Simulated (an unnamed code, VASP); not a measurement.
# Si14H5F: VASP beside the unnamed code

Aim: how closely do two programs agree when they are given the same cell, functional and k mesh? Of the first pair: The structure shown is the start of the unnamed-code relaxation below; VASP solves that cell, so the two are compared at the walk's first step.

Main program and level: unnamed code; plane waves, with VASP 6.6.1 beside it; PBE.

## (1) Starting point

The cell holds 20 atoms: 14 Si, 5 H and 1 F. Cell: a = 7.735 Å, b = 3.868 Å, c = 25.628 Å, α = 90.0°, β = 90.0°, γ = 90.0°. It derives from Si. Vacuum lies along c.

## (2) the unnamed code: relaxation, PBE

The unnamed code runs on its PAW soft_1 files.

The two programs are compared at the cell with which this relaxation starts, whose forces are those of its first step.

The input, input.yaml:

```yaml
crystal:
  lattice:
    - [7.7354058354, 0.0, 0.0]
    - [0.0, 3.8677029177, 0.0]
    - [0.0, 0.0, 25.6278963474]
  atoms:
    - { symbol: Si, position: [0.0, 0.0, 0.327554] }
    - { symbol: Si, position: [0.5, 0.0, 0.327554] }
    - { symbol: Si, position: [0.25, 0.0, 0.380912] }
    - { symbol: Si, position: [0.75, 0.0, 0.380912] }
    - { symbol: Si, position: [0.25, 0.5, 0.434269] }
    - { symbol: Si, position: [0.75, 0.5, 0.434269] }
    - { symbol: Si, position: [0.0, 0.5, 0.487627] }
    - { symbol: Si, position: [0.5, 0.5, 0.487627] }
    - { symbol: Si, position: [0.0, 0.0, 0.540984] }
    - { symbol: Si, position: [0.5, 0.0, 0.540984] }
    - { symbol: Si, position: [0.25, 0.0, 0.594342] }
    - { symbol: Si, position: [0.75, 0.0, 0.594342] }
    - { symbol: Si, position: [0.346175, 0.5, 0.641825] }
    - { symbol: Si, position: [0.653825, 0.5, 0.641825] }
    - { symbol: H, position: [0.0, 0.317043, 0.293711] }
    - { symbol: H, position: [0.0, 0.682957, 0.293711] }
    - { symbol: H, position: [0.5, 0.317043, 0.293711] }
    - { symbol: H, position: [0.5, 0.682957, 0.293711] }
    - { symbol: H, position: [0.285213, 0.5, 0.695545] }
    - { symbol: F, position: [0.726979, 0.5, 0.706289] }
  periodic: [true, true, false]
kpoints:
  mp_grid: { grid: [4, 8, 1] }
hamiltonian:
  xc: pbe
  pseudopotentials: { kind: paw, paw: { folder: soft_1 } }
scf:
  occupations: { method: gaussian, width: 0.03 }
output:
  forces: true
  eigenvalues: true
relax:
  adjacent_minimum: "off"
  f_tol: 0.003
  max_steps: 120
  constraints: [{ sites: [0, 1, 2, 3, 14, 15, 16, 17] }]
```

Command:

```sh
> dft run input.yaml --threads 8 --pin off --max-ram 20480MiB --backend cpu --events-out ev --progress --plain --runs-dir out
```

Numbers of over 12 decimals in the logs are rounded to 6 here.

The log of the run:

```text
Warning: crystal.periodic: the lattice vector that does not repeat stood 0.000° off the slab's normal, 25.628 Å along it as the deck builds it. The run solves the slab on a vector along the normal, 44.947 Å long, with every atom where it was (on the deck's vector they left 15.05 Å outside them, and the widest stretch free of ions among them is 1.38 Å). A fractional position that the run reports is one of the run's ce [...]
The last accepted step is kept in <dir> (removed where the run ends without a failure and the disk answers)
crystal.periodic: the lattice vector that does not repeat stood 0.000° off the slab's normal, 25.628 Å along it as the deck builds it. The run solves the slab on a vector along the normal, 44.947 Å long, with every atom where it was (on the deck's vector they left 15.05 Å outside them, and the widest stretch free of ions among them is 1.38 Å). A fractional position that the run reports is one of the run's cell, which [...]
Engine: dft, aarch64-unknown-linux-gnu
Pseudopotentials: kind: paw
Pseudopotential: Si, paw, valence charge 4, recommended cutoff 420 eV (normal), soft_1/Si.paw
Pseudopotential: H, paw, valence charge 1, recommended cutoff 420 eV (normal), soft_1/H.paw
Pseudopotential: F, paw, valence charge 7, recommended cutoff 420 eV (normal), soft_1/F.paw
Functional definition: PBE
  parameter kappa = 0.804
  parameter beta = 0.066725
  exchange = pbe_x(kappa = kappa, mu = beta*pi^2/3)
[...]
preconditioner: auto → Resta (q_TF=auto, 1.659 Å⁻¹)  ε∞=1.9  [insulator: Δε(μ)=1.120 eV  Ē_g=8.468 eV  σ=0.030 eV  W_gap=1.00  n_scr=84 (ndim 8)  ℏωp=8.2 eV  f_vac=0.717  D(μ)=0.00/eV (n_scr^D=0)  ε∞_Penn≈1.9  vacuum switching on, ρ_ref=5.2e-3 e/Å³]
SCF iter   2: F=—  HF=-9788.505825 eV  |F-HF|=—  |Δ(HF+E_count)|=   1.02e-4  Δρ=1.39e-4  dr2=1.65e-4  ethr=1.06e-6  ⟨swp⟩=2.1  Hψ=1180  notcnv=0  defer=196
SCF iter   3: F=—  HF=-9788.505855 eV  |F-HF|=—  |Δ(HF+E_count)|=   2.99e-5  Δρ=4.29e-5  dr2=3.92e-4  ethr=2.42e-7  ⟨swp⟩=2.6  Hψ=1100  notcnv=0  defer=196  recentre
SCF iter   4: F=—  HF=-9788.505812 eV  |F-HF|=—  |Δ(HF+E_count)|=   4.34e-5  Δρ=1.40e-5  dr2=2.13e-5  ethr=2.42e-7  ⟨swp⟩=2.5  Hψ=871  notcnv=0  defer=196
SCF iter   5: F=—  HF=-9788.505698 eV  |F-HF|=—  |Δ(HF+E_count)|=   1.14e-4  Δρ=7.14e-6  dr2=2.01e-6  ethr=3.13e-8  ⟨swp⟩=2.5  Hψ=985  notcnv=0  defer=196
SCF iter   6: F=—  HF=-9788.505698 eV  |F-HF|=—  |Δ(HF+E_count)|=   5.38e-8  Δρ=2.60e-6  dr2=1.31e-7  ethr=2.96e-9  ⟨swp⟩=2.7  Hψ=1125  notcnv=0  defer=196
SCF iter   7: F=-9788.505698 eV  HF=-9788.505698 eV  |F-HF|=3.94e-9  |Δ(HF+E_count)|=   2.13e-8  Δρ=9.16e-7  dr2=1.43e-8  ethr=4.46e-11  ⟨swp⟩=17.0  Hψ=5690  notcnv=0
SCF 6 converged in 7 iterations: F = -9788.505698 eV  dr2 = 1.43e-8
relax step   6: F+E_penalty+E_count = -9788.50569770 eV  Δ(F+E_penalty+E_count) = -2.251e-4 eV  max|allowed force component| = 6.994e-3 eV/Å  Δτ_max = 0.0181 Å  (7 SCF iters, dr2 threshold 3.04e-8 eV, accepted)
SCF iter   1: F=—  HF=-9788.505839 eV  |F-HF|=—  |Δ(HF+E_count)|=         —  Δρ=7.36e-5  dr2=4.24e-5  ethr=5.87e-7  ⟨swp⟩=2.0  Hψ=1676  notcnv=0  defer=163
preconditioner: auto → Resta (q_TF=auto, 1.659 Å⁻¹)  ε∞=1.9  [insulator: Δε(μ)=1.119 eV  Ē_g=8.468 eV  σ=0.030 eV  W_gap=1.00  n_scr=84 (ndim 8)  ℏωp=8.2 eV  f_vac=0.717  D(μ)=0.00/eV (n_scr^D=0)  ε∞_Penn≈1.9  vacuum switching on, ρ_ref=5.2e-3 e/Å³]
SCF iter   2: F=—  HF=-9788.505775 eV  |F-HF|=—  |Δ(HF+E_count)|=   6.44e-5  Δρ=3.57e-5  dr2=9.47e-6  ethr=6.24e-8  ⟨swp⟩=2.3  Hψ=1375  notcnv=0  defer=164
SCF iter   3: F=—  HF=-9788.505778 eV  |F-HF|=—  |Δ(HF+E_count)|=   2.68e-6  Δρ=1.44e-5  dr2=1.50e-5  ethr=1.39e-8  ⟨swp⟩=2.5  Hψ=1136  notcnv=0  defer=164
SCF iter   4: F=—  HF=-9788.505776 eV  |F-HF|=—  |Δ(HF+E_count)|=   1.99e-6  Δρ=4.77e-6  dr2=2.51e-6  ethr=1.39e-8  ⟨swp⟩=2.7  Hψ=958  notcnv=0  defer=164
SCF iter   5: F=—  HF=-9788.505721 eV  |F-HF|=—  |Δ(HF+E_count)|=   5.49e-5  Δρ=2.49e-6  dr2=8.60e-8  ethr=3.69e-9  ⟨swp⟩=2.7  Hψ=1003  notcnv=0  defer=164
SCF iter   6: F=—  HF=-9788.505721 eV  |F-HF|=—  |Δ(HF+E_count)|=   1.30e-8  Δρ=8.55e-7  dr2=2.78e-8  ethr=1.26e-10  ⟨swp⟩=3.0  Hψ=1270  notcnv=0  defer=164
SCF iter   7: F=-9788.505721 eV  HF=-9788.505721 eV  |F-HF|=1.96e-10  |Δ(HF+E_count)|=  8.75e-10  Δρ=2.67e-7  dr2=9.03e-10  ethr=1.32e-11  ⟨swp⟩=11.9  Hψ=5061  notcnv=0
SCF 7 converged in 7 iterations: F = -9788.505721 eV  dr2 = 9.03e-10
relax step   7: F+E_penalty+E_count = -9788.50572065 eV  Δ(F+E_penalty+E_count) = -2.295e-5 eV  max|allowed force component| = 1.809e-3 eV/Å  Δτ_max = 0.0025 Å  (7 SCF iters, accepted)
SCF converged after 7 iterations
Free energy (F): -9788.505721 eV
Harris-Foulkes:  -9788.505721 eV  (|F-HF|=1.96e-10)
Internal energy: -9788.505721 eV  (E = F + TS)
E sigma→0 (E₀):  -9788.505721 eV
Fermi energy:    -4.788936 eV
--- Per-component energies (eV) ---
  E_band       = -723.045930
  E_kinetic    = 830.623289
  E_local      = -104851.278020  (includes V_loc(G=0)·N_el)
  E_nonlocal   = 407.776550
  E_hartree    = 51904.305992
  E_xc         = -908.426398
  E_vxc        = -819.819908  (∫ρ·V_xc dr)
  E_paw        = -7369.910189  (= ΣΔE_a)
  E_vpaw       = -98.954211  (= ΣTr[D̂ρ^β])
  E_aug_tail   = -0.003626  (compensation charges beyond the density's cutoff)
  E_ewald      = 50198.406682
  E_smearing   = -0.000000  (= −TS)
  E_closure    = 0.000000  (closes the sum)
  Σ components = -9788.505721   (vs F -9788.505721, Δ=0.00e0)
--- Forces (eV/Å), atoms counted from 1 ---
  atom   1  Si     0.00179213     0.00000000     0.08974335
  atom   2  Si    -0.00184846     0.00000000     0.18284146
  atom   3  Si    -0.21403882     0.00000000    -0.15838303
  atom   4  Si     0.21289365     0.00000000    -0.15398143
  atom   5  Si    -0.00008560     0.00000000    -0.00019847
  atom   6  Si    -0.00008448     0.00000000    -0.00013754
  atom   7  Si     0.00015121     0.00000000    -0.00019025
  atom   8  Si     0.00049687     0.00000000     0.00038882
  atom   9  Si     0.00061092     0.00000000    -0.00024109
  atom  10  Si    -0.00081084     0.00000000     0.00107212
  atom  11  Si    -0.00033735     0.00000000    -0.00055070
  atom  12  Si     0.00087291     0.00000000    -0.00180938
  atom  13  Si    -0.00081582     0.00000000    -0.00041910
  atom  14  Si     0.00037940     0.00000000     0.00144189
  atom  15  H     -0.00011413    -0.58634450    -0.00016997
  atom  16  H     -0.00011413     0.58634450    -0.00016997
  atom  17  H      0.00047180    -0.57828057     0.02010282
  atom  18  H      0.00047180     0.57828057     0.02010282
  atom  19  H      0.00012491     0.00000000     0.00028031
  atom  20  F     -0.00004042     0.00000000     0.00029539
  max |Σ_I F_I| component: 2.44e-5 eV/Å
--- Band table (eV; the first three rows and the last of 15) ---
  k-point 0: bands = ["-29.6449", "-16.5873", "-15.9544", "-14.9293", "-14.6228", "-14.6214", "-14.2660", "-14.1029", "-13.5071", "-12.1988", "-11.6770", "-11.3165", "-10.9935", "-10.5883", "-10.3557", "-10.0169", "-9.4515", "-8.8981", "-8.1977", "-7.7404", "-7.6723", "-7.4924", "-7.2754", "-7.0310", "-6.7953", "-6.7289", "-6.5296", "-6.4716", "-6.1901", "-6.1879", "-5.8337", "-5.7459", "-5.5641", "-5.4294", "-4.2291 [...]
  k-point 1: bands = ["-29.6433", "-16.4551", "-15.8302", "-14.8187", "-14.4915", "-14.4879", "-14.1415", "-13.9763", "-13.4287", "-12.1780", "-11.6766", "-11.2858", "-11.0091", "-10.6064", "-10.4223", "-10.0915", "-9.4960", "-9.1097", "-8.3397", "-8.2297", "-8.1204", "-7.5797", "-7.4255", "-7.3025", "-7.2288", "-7.1001", "-6.9219", "-6.8652", "-6.6559", "-6.5149", "-6.3684", "-6.0916", "-5.6764", "-5.5525", "-3.7960 [...]
  k-point 2: bands = ["-29.6393", "-16.0652", "-15.4715", "-14.5250", "-14.1088", "-14.0886", "-13.7799", "-13.6114", "-13.3219", "-12.0951", "-11.7791", "-11.3259", "-11.1682", "-10.8622", "-10.5664", "-10.3763", "-9.9912", "-9.6238", "-9.2796", "-8.7132", "-8.3968", "-8.3460", "-8.1645", "-8.0379", "-7.9424", "-7.7204", "-7.3067", "-7.1278", "-6.9317", "-6.8919", "-6.4206", "-6.3334", "-6.0181", "-5.5851", "-3.4162 [...]
  k-point 14: bands = ["-29.6337", "-14.3021", "-14.2001", "-14.0849", "-14.0710", "-14.0684", "-13.9054", "-13.8954", "-12.6350", "-11.6178", "-11.5196", "-11.4559", "-11.4039", "-11.1907", "-11.0194", "-10.9824", "-10.8889", "-10.5906", "-10.3015", "-10.2540", "-8.9174", "-8.5015", "-8.2908", "-8.0537", "-7.9567", "-7.9329", "-7.6568", "-7.5601", "-7.4115", "-7.3831", "-7.0588", "-6.9944", "-6.9516", "-6.7601", "-3.3660", "-3.3155", "-3.2814", "-3.0081", "-2.8105", "-2.7942", "-2.3773", "-2.1113", "-1.6919", "-1.4875", "-1.3076", "-1.2012", "-0.9575", "-0.5471", "-0.3221", "0.2167", "0.5535", "0.6027", "0.6727", "0.7192"]
  ° read free of the cell's end (the report's vacuum.weakly_bound_levels)
--- Relaxed structure (7 steps of the walk, 7 accepted, 0 SCFs on fresh bases) ---
  F+E_penalty+E_count = -9788.50572065 eV   max|allowed force component| = 1.809e-3 eV/Å
  cell:  # Å, volume = 1344.7360 Å³
    - [7.7354058354, 0.0, 0.0]
    - [0.0, 3.8677029177, 0.0]
    - [0.0, 0.0, 44.947012]
  atoms:
    - { symbol: Si, position: [0.0, 0.0, 0.186765] }
    - { symbol: Si, position: [0.5, 0.0, 0.186765] }
    - { symbol: Si, position: [0.25, 0.0, 0.217188] }
    - { symbol: Si, position: [0.75, 0.0, 0.217188] }
    - { symbol: Si, position: [0.246163, 0.5, 0.247514] }
    - { symbol: Si, position: [0.754051, 0.5, 0.247515] }
    - { symbol: Si, position: [1.0079811046743752e-5, 0.5, 0.279609] }
    - { symbol: Si, position: [0.500135, 0.5, 0.276127] }
    - { symbol: Si, position: [-0.000412907, 0.0, 0.310857] }
    - { symbol: Si, position: [0.498204, 0.0, 0.305667] }
    - { symbol: Si, position: [0.261913, 0.0, 0.338927] }
    - { symbol: Si, position: [0.736516, 0.0, 0.338724] }
    - { symbol: Si, position: [0.339847, 0.5, 0.366085] }
    - { symbol: Si, position: [0.652846, 0.5, 0.365500] }
    - { symbol: H, position: [0.0, 0.317043, 0.167468] }
    - { symbol: H, position: [0.0, 0.682957, 0.167468] }
    - { symbol: H, position: [0.5, 0.317043, 0.167468] }
    - { symbol: H, position: [0.5, 0.682957, 0.167468] }
    - { symbol: H, position: [0.274220, 0.5, 0.397491] }
    - { symbol: F, position: [0.728866, 0.5, 0.399291] }
```

Run time: 3.6 min. Hardware: 8 threads of Arm Neoverse N1, shared host; peak memory 3.3 GiB.

(Part 1 of 2 ends here.)

[Lines on the potential files, build, host, timing and source positions are cut from VASP's logs without a mark.]

[Logs are printed without paths, hosts, clocks, repeated set-up lines and the standing remarks that a program may print on its own settings, such as how far it seeks lower states.]

[Hosts, paths, dates, database ids (printed as entryN), source tags and the programs' standing remarks are cut or masked in the printed files.]

[VASP runs that did not converge can be left out without a line of their own.]
